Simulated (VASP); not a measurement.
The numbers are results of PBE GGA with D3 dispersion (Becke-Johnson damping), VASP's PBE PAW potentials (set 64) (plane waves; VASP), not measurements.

The input files of a VASP run:

INCAR:
```
SYSTEM = Ag slab of BN/Ag
PREC = Normal
ENCUT = 450
EDIFF = 1E-5
NELM = 100
ALGO = Normal
LREAL = Auto
LASPH = .TRUE.
ISMEAR = 1
SIGMA = 0.1
GGA = PE
IVDW = 12
LMAXMIX = 4
LWAVE = .TRUE.
LCHARG = .FALSE.
NELMIN = 4
LDIPOL = .TRUE.
IDIPOL = 3
DIPOL = 0.5 0.5 0.5
SYMPREC = 1E-4
IBRION = 2
ISIF = 2
NSW = 70
EDIFFG = -0.03
```

KPOINTS:
```
Automatic mesh
0
gamma
6 6 1
```

### POSCAR
```
Ag slab of BN/Ag
1
    5.0080000000     0.0000000000     0.0000000000
   -2.5040000000     4.3370560000     0.0000000000
    0.0000000000     0.0000000000    22.0840880000
Ag
12
Direct
  0.0000000000   0.0000000000   0.3396110000
  0.3333330000   0.0000000000   0.4465370000
  0.3333330000   0.3333330000   0.5534630000
  0.0000000000   0.0000000000   0.6603890000
  0.3333330000   0.6666670000   0.3396110000
  0.6666670000   0.6666670000   0.4465370000
  0.6666670000   1.0000000000   0.5534630000
  0.3333330000   0.6666670000   0.6603890000
  0.6666670000   0.3333330000   0.3396110000
  0.0000000000   0.3333330000   0.4465370000
  1.0000000000   0.6666670000   0.5534630000
  0.6666670000   0.3333330000   0.6603890000
```

POTCAR, in this order: Ag (PBE.64 set). Program: vasp_std.

The resulting files:

### OUTCAR
```
 ion  position               nearest neighbor table
   1  0.000  0.000  0.340-   5 2.89   9 2.89   9 2.89   5 2.89   9 2.89   5 2.89   2 2.89   6 2.89
                            10 2.89
   2  0.333  0.000  0.447-  10 2.89   6 2.89  10 2.89   6 2.89  10 2.89   6 2.89   1 2.89  11 2.89
                             3 2.89   5 2.89   9 2.89   7 2.89
   3  0.333  0.333  0.553-   7 2.89  11 2.89   7 2.89  11 2.89  11 2.89   7 2.89  10 2.89   4 2.89
                             2 2.89  12 2.89   8 2.89   6 2.89
   4  0.000  0.000  0.660-   8 2.89  12 2.89  12 2.89   8 2.89  12 2.89   8 2.89   7 2.89  11 2.89
                             3 2.89
   5  0.333  0.667  0.340-   1 2.89   9 2.89   9 2.89   1 2.89   1 2.89   9 2.89   2 2.89  10 2.89
                             6 2.89
   6  0.667  0.667  0.447-   2 2.89  10 2.89   2 2.89  10 2.89  10 2.89   2 2.89  11 2.89   1 2.89
                             7 2.89   5 2.89   3 2.89   9 2.89
   7  0.667  0.000  0.553-   3 2.89  11 2.89   3 2.89  11 2.89   3 2.89  11 2.89   4 2.89  12 2.89
                            10 2.89   6 2.89   8 2.89   2 2.89
   8  0.333  0.667  0.660-   4 2.89  12 2.89  12 2.89   4 2.89   4 2.89  12 2.89  11 2.89   7 2.89
                             3 2.89
   9  0.667  0.333  0.340-   1 2.89   5 2.89   5 2.89   1 2.89   1 2.89   5 2.89  10 2.89   2 2.89
                             6 2.89
  10  0.000  0.333  0.447-   2 2.89   6 2.89   2 2.89   6 2.89   6 2.89   2 2.89   3 2.89   9 2.89
                             7 2.89   1 2.89   5 2.89  11 2.89
  11  0.000  0.667  0.553-   7 2.89   3 2.89   7 2.89   3 2.89   3 2.89   7 2.89   6 2.89   8 2.89
                             4 2.89   2 2.89  12 2.89  10 2.89
  12  0.667  0.333  0.660-   4 2.89   8 2.89   8 2.89   4 2.89   4 2.89   8 2.89   7 2.89  11 2.89
                             3 2.89
...
```

### OSZICAR
```
       N       E                     dE             d eps       ncg     rms          rms(c)
DAV:   1     0.791157091376E+03    0.79116E+03   -0.58089E+04  1114   0.132E+03
DAV:   2    -0.347410569852E+01   -0.79463E+03   -0.75483E+03  1210   0.301E+02
DAV:   3    -0.327306400022E+02   -0.29257E+02   -0.28659E+02  1229   0.559E+01
DAV:   4    -0.331736515406E+02   -0.44301E+00   -0.44252E+00  1271   0.702E+00
DAV:   5    -0.331822279783E+02   -0.85764E-02   -0.85761E-02  1255   0.958E-01    0.161E+01
DAV:   6    -0.306698235521E+02    0.25124E+01   -0.92575E+00  1149   0.145E+01    0.105E+01
DAV:   7    -0.305840341973E+02    0.85789E-01   -0.21186E-01  1142   0.217E+00    0.559E+00
DAV:   8    -0.305594913402E+02    0.24543E-01   -0.22042E-02  1195   0.846E-01    0.272E-01
DAV:   9    -0.305591416480E+02    0.34969E-03   -0.14762E-03  1177   0.442E-01    0.864E-02
DAV:  10    -0.305590888156E+02    0.52832E-04   -0.54409E-04  1159   0.856E-02    0.422E-02
DAV:  11    -0.305590453333E+02    0.43482E-04   -0.89043E-05  1111   0.566E-02    0.211E-02
DAV:  12    -0.305590591327E+02   -0.13799E-04   -0.40133E-05   864   0.657E-02    0.133E-02
DAV:  13    -0.305591508424E+02   -0.91710E-04   -0.52333E-05   961   0.263E-02    0.771E-03
DAV:  14    -0.305591665923E+02   -0.15750E-04   -0.45095E-06   702   0.881E-03    0.381E-03
DAV:  15    -0.305592131720E+02   -0.46580E-04   -0.75888E-06   705   0.777E-03    0.180E-03
DAV:  16    -0.305592387386E+02   -0.25567E-04   -0.16565E-06   723   0.270E-03    0.131E-03
DAV:  17    -0.305592787560E+02   -0.40017E-04   -0.22793E-06   695   0.308E-03    0.892E-04
DAV:  18    -0.305592930815E+02   -0.14325E-04   -0.31331E-07   656   0.182E-03    0.585E-04
DAV:  19    -0.305593031737E+02   -0.10092E-04   -0.28904E-07   648   0.746E-04    0.281E-04
DAV:  20    -0.305593049768E+02   -0.18031E-05   -0.77168E-08   655   0.592E-04
   1 F= -.35929913E+02 E0= -.35925926E+02  d E =-.359299E+02
       N       E                     dE             d eps       ncg     rms          rms(c)
DAV:   1    -0.305578479329E+02    0.14552E-02   -0.56648E-01  1106   0.242E+00    0.488E-02
DAV:   2    -0.305581423036E+02   -0.29437E-03   -0.30025E-03  1127   0.277E-01    0.295E-02
DAV:   3    -0.305581350372E+02    0.72664E-05   -0.52199E-05  1121   0.348E-02    0.199E-02
DAV:   4    -0.305581342226E+02    0.81453E-06   -0.17029E-05   649   0.227E-02
   2 F= -.35931426E+02 E0= -.35927386E+02  d E =-.151325E-02
       N       E                     dE             d eps       ncg     rms          rms(c)
DAV:   1    -0.305492217862E+02    0.89133E-02   -0.47129E+00  1106   0.699E+00    0.146E-01
DAV:   2    -0.305516718345E+02   -0.24500E-02   -0.25000E-02  1134   0.797E-01    0.879E-02
DAV:   3    -0.305516041527E+02    0.67682E-04   -0.44179E-04  1160   0.984E-02    0.572E-02
DAV:   4    -0.305515901437E+02    0.14009E-04   -0.13931E-04  1129   0.652E-02    0.140E-02
DAV:   5    -0.305515836761E+02    0.64675E-05   -0.14126E-05   632   0.205E-02
   3 F= -.35932628E+02 E0= -.35928474E+02  d E =-.271510E-02
       N       E                     dE             d eps       ncg     rms          rms(c)
DAV:   1    -0.305532482785E+02   -0.16581E-02   -0.21137E-01  1106   0.148E+00    0.304E-02
DAV:   2    -0.305533570911E+02   -0.10881E-03   -0.11156E-03  1127   0.169E-01    0.189E-02
DAV:   3    -0.305533529464E+02    0.41447E-05   -0.18495E-05   657   0.210E-02    0.120E-02
DAV:   4    -0.305533513821E+02    0.15642E-05   -0.94186E-06   632   0.144E-02
   4 F= -.35932754E+02 E0= -.35928624E+02  d E =-.284119E-02
       N       E                     dE             d eps       ncg     rms          rms(c)
DAV:   1    -0.305492141995E+02    0.41387E-02   -0.93859E-01  1106   0.306E+00    0.572E-02
DAV:   2    -0.305497697952E+02   -0.55560E-03   -0.56171E-03  1128   0.369E-01    0.408E-02
DAV:   3    -0.305497588568E+02    0.10938E-04   -0.98910E-05  1129   0.493E-02    0.283E-02
DAV:   4    -0.305497548562E+02    0.40006E-05   -0.36258E-05   969   0.282E-02
   5 F= -.35933873E+02 E0= -.35929721E+02  d E =-.111895E-02
```

**OUTCAR**
```
------------------------ aborting loop because EDIFF is reached ----------------------------------------
 Edisp (eV)   -5.38412
  FORCE on cell =-STRESS in cart. coord.  units (eV):
  Direction    XX          YY          ZZ          XY          YZ          ZX
  --------------------------------------------------------------------------------------
  Total      -2.81958    -2.81958    -0.69683     0.00000     0.00000    -0.00000
  in kB      -9.41793    -9.41794    -2.32754     0.00000     0.00000    -0.00000
  external pressure =       -7.05 kB  Pullay stress =        0.00 kB
  volume of cell :      479.67
      direct lattice vectors                 reciprocal lattice vectors
     5.008000000  0.000000000  0.000000000     0.199680511  0.115285576  0.000000000
    -2.504000000  4.337056000  0.000000000     0.000000000  0.230571152  0.000000000
     0.000000000  0.000000000 22.084088000     0.000000000  0.000000000  0.045281471
 POSITION                                       TOTAL-FORCE (eV/Angst)
 -----------------------------------------------------------------------------------
      0.00000      0.00000      7.50944         0.000000      0.000000      0.029205
      1.66933      0.00000      9.87346         0.000000      0.000000     -0.021466
      0.83467      1.44568     12.21063        -0.000000     -0.000000      0.021466
      0.00000      0.00000     14.57465        -0.000000      0.000000     -0.029205
     -0.00000      2.89137      7.50944         0.000000      0.000000      0.029205
      1.66933      2.89137      9.87346        -0.000000     -0.000000     -0.021466
      3.33867      0.00000     12.21063        -0.000000      0.000000      0.021466
     -0.00000      2.89137     14.57465        -0.000000      0.000000     -0.029205
      2.50400      1.44568      7.50944        -0.000000     -0.000000      0.029205
      4.17333      1.44568      9.87346         0.000000     -0.000000     -0.021466
      3.33867      2.89137     12.21063         0.000000     -0.000000      0.021466
      2.50400      1.44568     14.57465        -0.000000      0.000000     -0.029205
 -----------------------------------------------------------------------------------
    total drift:                                0.000000      0.000000      0.000000
  FREE ENERGIE OF THE ION-ELECTRON SYSTEM (eV)
  ---------------------------------------------------
  free  energy   TOTEN  =       -35.9338729848 eV

  energy  without entropy=      -35.9214160310  energy(sigma->0) =      -35.92972067

 reached required accuracy - stopping structural energy minimisation
```
(Selected blocks of OUTCAR.)

File CONTCAR:
```
Ag slab of BN/Ag
   1.00000000000000
     5.0080000000000000    0.0000000000000000    0.0000000000000000
    -2.5040000000000000    4.3370559999999996    0.0000000000000000
     0.0000000000000000    0.0000000000000000   22.0840880000000013
  Ag
    12
Direct
     0.0000000000000000    0.0000000000000000    0.3400382938689185
     0.3333330000000032    0.0000000000000000    0.4470846584269635
     0.3333330000000032    0.3333330000000032    0.5529153415730363
     0.0000000000000000    0.0000000000000000    0.6599617061310815
     0.3333330000000032    0.6666669999999968    0.3400382938689185
     0.6666669999999968    0.6666669999999968    0.4470846584269635
     0.6666669999999968    0.0000000000000000    0.5529153415730363
     0.3333330000000032    0.6666669999999968    0.6599617061310815
     0.6666669999999968    0.3333330000000032    0.3400382938689185
     1.0000000000000000    0.3333330000000032    0.4470846584269635
     1.0000000000000000    0.6666669999999968    0.5529153415730363
     0.6666669999999968    0.3333330000000032    0.6599617061310815
```

The cell is a thin slab with vacuum, built from Ag (fcc).
